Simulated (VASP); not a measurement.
A run of VASP 6.6.1 is set up as follows.

Contents of INCAR:

```
ALGO = Fast ; EDIFF = 1E-6
ENCUT = 520 ; GGA = PE
ISIF = 2 ; ISMEAR = -1
LASPH = T ; LCHARG = T
LELF = T ; LREAL = F
LVHAR = T ; LWAVE = F
NBANDS = 46 ; NELM = 100
PREC = Accurate ; SIGMA = 0.05
```

The input KPOINTS:

```
k-points
0
Gamma
  2 2 2
```

File POSCAR:

```
RbAu2I6
1.0
    3.1586830000      3.8227030000      5.9621710000
    3.2990390000     -4.1210870000      6.0824980000
    8.5940820000     -0.1543880000     -0.1363430000
Au Rb I
2 1 6
Direct
    0.0105544418      0.9861608398      0.9935803258
    0.5041265821      0.5071539993      0.5015444480
    0.2849102879      0.2794776311      0.2253140140
    0.2698484791      0.8040705833      0.1844428507
    0.2080790653      0.7326177155      0.8115470365
    0.7338323382      0.2193966758      0.8209789107
    0.8001903171      0.2734466267      0.1836255882
    0.7199205925      0.6946447269      0.3483188801
    0.2818612114      0.2846380570      0.6539400872
```

Potentials or basis: VASP PAW PBE potentials, release 64 (Au, Rb_sv, I).

The run is started by

```bash
$ cat potpaw_PBE.64/Au/POTCAR potpaw_PBE.64/Rb_sv/POTCAR potpaw_PBE.64/I/POTCAR > POTCAR
$ mpirun -np 1 vasp_std > vasp.out
```

(1) Predict the largest force.

(2) Predict the band gap on the k mesh.

Results:

(1) 2.272 eV/Å.

(2) none (metal or under the smearing width).

Caveat: the k mesh is coarse (spacing up to 0.48 Å⁻¹), so the values aren't converged; an odd number of electrons without spin polarisation forces a metal; a magnetic or distorted state may lie lower.

Cost: the PBE single point behind this (9 atoms in its input) took 5.3 min of wall time on one MPI rank of Intel Xeon Platinum 8259CL (Skylake/Cascade Lake). The host was shared with other jobs, which can slow a run.
